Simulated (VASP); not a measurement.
Input:

```
Sn
1.0
    0.00000     3.27798     3.27798
    3.27798     0.00000     3.27798
    3.27798     3.27798     0.00000
Sn
2
Direct
  0.00000   0.00000   0.00000
  0.25000   0.25000   0.25000
```

The numbers are results of SCAN meta-GGA, VASP's PBE PAW potentials (set 64) (plane waves; VASP 6.6.1), not measurements. Settings: 520 eV cut-off, 9×9×9 Γ-centred mesh, first-order Methfessel-Paxton smearing of 0.10 eV, potentials Sn_d.

Unless said otherwise, spin-orbit coupling is left out, though it shifts the bands of the heavy elements here.

Question: Predict the energy per atom (σ→0), band gap (on the k-mesh) with the smallest direct gap where there is one.

Answer: 
The band gap (on the k-mesh) is none (metal, semimetal or under 0.01 eV) and the energy per atom (σ→0) is -35.885 eV/atom.

The compound is Sn in the diamond structure, grey tin, stable below 13 °C. It was relaxed first. The start is the result of an earlier pass.
